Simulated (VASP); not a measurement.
# Driving VASP from ASE on BW, part 2 of 4

Do ASE scripts that read BW from different structure formats give one answer, and do several routes find one equilibrium volume? All runs use PBEsol. Left out of this account: 1 further run (fields: a reference on another mesh). The start is a cell from a database of measured crystal structures.

VASP 6.6.1; PBEsol; plane waves and PAW (B, W).

So far. Step 2 (A single point (PBEsol, through ASE)): The pressure is 2.63 GPa and the largest force 2.106 eV/Å, so the cell is not at a minimum at these settings.

### Step 3. A single point (PBEsol, through ASE), try 2

System of this step: BW. Symmetry: I4_1/amd, No. 141, tetragonal system. The conventional cell has a = 3.115 Å, b = 3.115 Å, c = 16.930 Å, α = 90.00°, β = 90.00°, γ = 90.00°. Nearest to B lie 2 B at 1.74 Å and 7 W at 2.24 to 2.62 Å. W has 7 B at 2.24 to 2.62 Å nearest. Farther neighbours are not listed.

The single point through ASE, with the structure read from a CIF with its space group. The file expands to the conventional cell of 16 atoms, on a 9×9×2 mesh.

Contents of run.py:

```python
import numpy as np
from ase.calculators.vasp import Vasp
from ase.io import read
from ase.dft.bandgap import bandgap

atoms = read('BW.cif')

calc = Vasp(
    xc='pbesol',
    pp='PBE',
    prec='Accurate',
    encut=420,
    ediff=1e-06,
    nelm=100,
    ismear=-1,
    sigma=0.05,
    lreal=False,
    algo='Normal',
    nbands=52,
    lasph=True,
    lorbit=11,
    lwave=False,
    lcharg=False,
    kpar=8,
    isif=2,
    pp_version='64',
    setups={'B': '', 'W': ''},
    kpts=(9, 9, 2),
    gamma=True,
    txt='vasp.out',
)
atoms.calc = calc

print("energy (eV):", round(atoms.get_potential_energy(), 6))
print("Fermi level (eV):", round(calc.get_fermi_level(), 4))
print("forces (eV/A):")
print(np.round(atoms.get_forces(), 4))
print("stress (GPa, Voigt, tension positive):", np.round(atoms.get_stress() * 160.21766, 3))
gap, p1, p2 = bandgap(calc, direct=False)
print("gap on the mesh (eV):", round(gap, 4))
```

Contents of BW.cif:

```cif
data_BW
_cell_length_a 3.11500000
_cell_length_b 3.11500000
_cell_length_c 16.93000000
_cell_angle_alpha 90.00000000
_cell_angle_beta 90.00000000
_cell_angle_gamma 90.00000000
_space_group_name_H-M_alt 'I4_1/amd'
_space_group_name_Hall 'I 4bw 2bw -1bw'
_space_group_IT_number 141
loop_
_space_group_symop_operation_xyz
'x,y,z'
'-y,x+1/2,z+1/4'
'-x+1/2,-y+1/2,z+1/2'
'y+1/2,-x,z+3/4'
'x,-y+1/2,-z+1/4'
'-y,-x,-z'
'-x+1/2,y,-z+3/4'
'y+1/2,x+1/2,-z+1/2'
'-x,-y+1/2,-z+1/4'
'y,-x,-z'
'x+1/2,y,-z+3/4'
'-y+1/2,x+1/2,-z+1/2'
'-x,y,z'
'y,x+1/2,z+1/4'
'x+1/2,-y+1/2,z+1/2'
'-y+1/2,-x,z+3/4'
'x+1/2,y+1/2,z+1/2'
'-y+1/2,x,z+3/4'
'-x,-y,z'
'y,-x+1/2,z+1/4'
'x+1/2,-y,-z+3/4'
'-y+1/2,-x+1/2,-z+1/2'
'-x,y+1/2,-z+1/4'
'y,x,-z'
'-x+1/2,-y,-z+3/4'
'y+1/2,-x+1/2,-z+1/2'
'x,y+1/2,-z+1/4'
'-y,x,-z'
'-x+1/2,y+1/2,z+1/2'
'y+1/2,x,z+3/4'
'x,-y,z'
'-y,-x+1/2,z+1/4'
loop_
_atom_site_label
_atom_site_type_symbol
_atom_site_symmetry_multiplicity
_atom_site_Wyckoff_symbol
_atom_site_fract_x
_atom_site_fract_y
_atom_site_fract_z
_atom_site_occupancy
B1 B 8 e 0.0000000000 0.0000000000 0.3520000000 1
W1 W 8 e 0.0000000000 0.0000000000 0.1970000000 1
```

Potentials, in the order of the species: B and W (PBE family, release 64).

Command:

```
$ export ASE_VASP_COMMAND="mpirun -np 8 vasp_std"
$ python run.py
```

The program printed:

```text
energy (eV): -173.112483
Fermi level (eV): 9.346
forces (eV/A):
[[ 0.      0.     -2.1085]
 [ 0.     -0.     -2.1085]
 [-0.      0.     -2.1085]
 [ 0.     -0.     -2.1085]
 [-0.      0.      2.1085]
 [-0.      0.      2.1085]
 [ 0.      0.      2.1085]
 [ 0.      0.      2.1085]
 [ 0.     -0.      0.5901]
 [-0.     -0.      0.5901]
 [-0.      0.      0.5901]
 [ 0.      0.      0.5901]
 [-0.      0.     -0.5901]
 [ 0.     -0.     -0.5901]
 [ 0.      0.     -0.5901]
 [ 0.      0.     -0.5901]]
stress (GPa, Voigt, tension positive): [-0.766 -0.766 -6.333 -0.    -0.    -0.   ]
gap on the mesh (eV): 0.0
```

Elapsed: 25 s, on 8 MPI ranks of Intel Xeon 6975P-C (Granite Rapids), shared host; peak memory 2.8 GiB.

The INCAR that ASE wrote:

```
ENCUT = 420.000000
SIGMA = 0.050000
EDIFF = 1.00e-06
ALGO = Normal
GGA = PS
PREC = Accurate
ISIF = 2
ISMEAR = -1
KPAR = 8
LORBIT = 11
NBANDS = 52
NELM = 100
LASPH = .TRUE.
LCHARG = .FALSE.
LWAVE = .FALSE.
LREAL = .FALSE.
```

The KPOINTS that ASE wrote:

```
KPOINTS created by Atomic Simulation Environment
0
Gamma
9 9 2
0 0 0
```

vasp.out:

```text
[banner, memory and clock lines left out]
running    8 mpi-ranks, on    1 nodes
 distrk:  each k-point on    1 cores,    8 groups
 distr:  one band on    1 cores,    1 groups

 POSCAR found type information on POSCAR B W
 POSCAR found :  2 types and      16 ions
 [... a notice as in an earlier step ...]

 [... a notice as in an earlier step ...]

 LDA part: xc-table for (Slater+PW92), standard interpolation
 POSCAR, INCAR and KPOINTS ok, starting setup
 FFT: planning ... GRIDC
 FFT: planning ... GRID_SOFT
 FFT: planning ... GRID
 WAVECAR not read
 entering main loop
       N       E                     dE             d eps       ncg     rms          rms(c)
DAV:   1     0.194169566886E+03    0.19417E+03   -0.28713E+04  3120   0.107E+03
DAV:   2    -0.162406605001E+03   -0.35658E+03   -0.33596E+03  3652   0.290E+02
DAV:   3    -0.190106774489E+03   -0.27700E+02   -0.26562E+02  4392   0.640E+01
DAV:   4    -0.190955582807E+03   -0.84881E+00   -0.83588E+00  4216   0.110E+01
DAV:   5    -0.190979761972E+03   -0.24179E-01   -0.24069E-01  4264   0.168E+00    0.858E+01
DAV:   6    -0.173760304709E+03    0.17219E+02   -0.75244E+01  4044   0.270E+01    0.352E+01
DAV:   7    -0.173257772282E+03    0.50253E+00   -0.90161E+00  4192   0.111E+01    0.919E+00
DAV:   8    -0.173141007313E+03    0.11676E+00   -0.29026E-01  3908   0.224E+00    0.730E-01
DAV:   9    -0.173133209036E+03    0.77983E-02   -0.34289E-02  4056   0.657E-01    0.176E-01
DAV:  10    -0.173132751010E+03    0.45803E-03   -0.34326E-03  3852   0.223E-01    0.674E-02
DAV:  11    -0.173132750424E+03    0.58547E-06   -0.43226E-04  3880   0.794E-02    0.190E-02
DAV:  12    -0.173132747822E+03    0.26028E-05   -0.22818E-05  4236   0.168E-02    0.877E-03
DAV:  13    -0.173132745291E+03    0.25309E-05   -0.12152E-05  3624   0.106E-02    0.366E-03
DAV:  14    -0.173132745416E+03   -0.12552E-06   -0.39222E-07  2096   0.325E-03
   1 F= -.17313275E+03 E0= -.17311248E+03  d E =-.405242E-01
```

OUTCAR, selected parts (step 3):

```text
  LATTYP: Found a simple tetragonal cell.
 ALAT       =     3.1150000000
 C/A-ratio  =     5.4349919743

 Found     30 irreducible k-points:

   k-points           NKPTS =     30   k-points in BZ     NKDIM =     30   number of bands    NBANDS=     52

   dimension x,y,z NGX =    24 NGY =   24 NGZ =  120
   dimension x,y,z NGXF=    48 NGYF=   48 NGZF=  240

   ENCUT  =  420.0 eV  30.87 Ry    5.56 a.u.   5.21  5.21 28.29*2*pi/ulx,y,z

   NELECT =      72.0000    total number of electrons

 E-fermi :   9.3460

 k-point     1 :       0.0000    0.0000    0.0000
  band No.  band energies     occupation
    ...
     33       8.7309      1.99999
     34       9.0030      1.99790
     35       9.0030      1.99790
     36       9.2995      1.43368
     37       9.2995      1.43368
     38       9.4495      0.22401
     39       9.5868      0.01606
     40       9.6578      0.00390
     41       9.6578      0.00390
     42       9.9634      0.00001
    ...

 k-point     2 :       0.1111    0.0000    0.0000
  band No.  band energies     occupation
    ...
     35       8.7028      1.99999
     36       8.8834      1.99981
     37       9.0397      1.99563
     38       9.2990      1.43826
     39       9.3661      0.80177
     40       9.5166      0.06376
     41       9.5835      0.01716
     42      10.1904      0.00000
     43      10.2338      0.00000
     44      10.3155      0.00000
    ...

  Total        0.7849471      0.7849471      6.4932183      0.0000000      0.0000000      0.0000000
  in kB        7.6555766      7.6555766     63.3282554      0.0000000      0.0000000      0.0000000
  external PRESSURE =      26.2131362 kB  Pullay stress =       0.0000000 kB

  energy-cutoff  :      420.00
  volume of cell :      164.28
      direct lattice vectors                 reciprocal lattice vectors
     3.115000000  0.000000000  0.000000000     0.321027287  0.000000000  0.000000000
     0.000000000  3.115000000  0.000000000     0.000000000  0.321027287  0.000000000
     0.000000000  0.000000000 16.930000000     0.000000000  0.000000000  0.059066745

 POSITION                                       TOTAL-FORCE (eV/Angst)
 -----------------------------------------------------------------------------------
      0.00000      0.00000      5.95936         0.000000      0.000000     -2.108540
      0.00000      1.55750     10.19186         0.000000     -0.000000     -2.108540
      1.55750      1.55750     14.42436        -0.000000      0.000000     -2.108540
      1.55750      0.00000      1.72686         0.000000     -0.000000     -2.108540
      0.00000      1.55750     15.20314        -0.000000      0.000000      2.108540
      0.00000      0.00000     10.97064        -0.000000      0.000000      2.108540
      1.55750      0.00000      6.73814         0.000000      0.000000      2.108540
      1.55750      1.55750      2.50564         0.000000      0.000000      2.108540
      0.00000      0.00000      3.33521         0.000000     -0.000000      0.590127
      0.00000      1.55750      7.56771        -0.000000     -0.000000      0.590127
      1.55750      1.55750     11.80021        -0.000000      0.000000      0.590127
      1.55750      0.00000     16.03271         0.000000      0.000000      0.590127
      0.00000      1.55750      0.89729        -0.000000      0.000000     -0.590127
      0.00000      0.00000     13.59479         0.000000     -0.000000     -0.590127
      1.55750      0.00000      9.36229         0.000000      0.000000     -0.590127
      1.55750      1.55750      5.12979         0.000000      0.000000     -0.590127
 -----------------------------------------------------------------------------------
    total drift:                                0.000000      0.000000      0.000000

  FREE ENERGIE OF THE ION-ELECTRON SYSTEM (eV)
  ---------------------------------------------------
  free  energy   TOTEN  =      -173.1327454163 eV

  energy  without entropy=     -173.0922212605  energy(sigma->0) =     -173.11248334

 total charge
# of ion       s       p       d       tot
------------------------------------------
    1        0.674   1.315   0.000   1.989
    2        0.674   1.315   0.000   1.989
    3        0.674   1.315   0.000   1.989
    4        0.674   1.315   0.000   1.989
    5        0.674   1.315   0.000   1.989
    6        0.674   1.315   0.000   1.989
    7        0.674   1.315   0.000   1.989
    8        0.674   1.315   0.000   1.989
    9        0.587   0.771   4.453   5.811
   10        0.587   0.771   4.453   5.811
   11        0.587   0.771   4.453   5.811
   12        0.587   0.771   4.453   5.811
   13        0.587   0.771   4.453   5.811
   14        0.587   0.771   4.453   5.811
   15        0.587   0.771   4.453   5.811
   16        0.587   0.771   4.453   5.811
--------------------------------------------------
tot         10.092  16.693  35.621  62.406

[... 2 parts as in an earlier step ...]

[... 7 further parts left out ...]
```

This step gave:

```
SCF cycles              : 14
electrons               : 72
bands                   : 52
irreducible k-points    : 30
free energy (TOTEN)     : -173.1327 eV
energy at zero smearing : -173.1125 eV
Fermi energy            : 9.346 eV
pressure                : 2.621 GPa
```

Force by atom:

| atom | x (eV/Å) | y (eV/Å) | z (eV/Å) | size |
| --- | --- | --- | --- | --- |
| B1 | 0.00 | 0.00 | -2.11 | 2.11 |
| B2 | 0.00 | 0.00 | -2.11 | 2.11 |
| B3 | 0.00 | 0.00 | -2.11 | 2.11 |
| B4 | 0.00 | 0.00 | -2.11 | 2.11 |
| B5 | 0.00 | 0.00 | 2.11 | 2.11 |
| B6 | 0.00 | 0.00 | 2.11 | 2.11 |
| B7 | 0.00 | 0.00 | 2.11 | 2.11 |
| B8 | 0.00 | 0.00 | 2.11 | 2.11 |
| W9 | 0.00 | 0.00 | 0.59 | 0.59 |
| W10 | 0.00 | 0.00 | 0.59 | 0.59 |
| W11 | 0.00 | 0.00 | 0.59 | 0.59 |
| W12 | 0.00 | 0.00 | 0.59 | 0.59 |
| W13 | 0.00 | 0.00 | -0.59 | 0.59 |
| W14 | 0.00 | 0.00 | -0.59 | 0.59 |
| W15 | 0.00 | 0.00 | -0.59 | 0.59 |
| W16 | 0.00 | 0.00 | -0.59 | 0.59 |

The energy lies -1.93 meV an atom from the first script, since this cell and mesh sample the zone at other points.

(Continued in part 3 of 4.)

[Lines on the potential files, build, host, timing and source positions are cut from VASP's logs without a mark.]

[Logs are printed without paths, hosts, clocks, repeated set-up lines and the standing remarks that a program may print on its own settings, such as how far it seeks lower states.]

[Hosts, paths, dates, database ids (printed as entryN), source tags and the programs' standing remarks are cut or masked in the printed files.]

[A measured line is paired with the nearest computed mode of its activity, which favours agreement.]

[In band tables of VASP the shares of atoms and orbitals are scaled to a sum of 1 inside the atoms' spheres.]
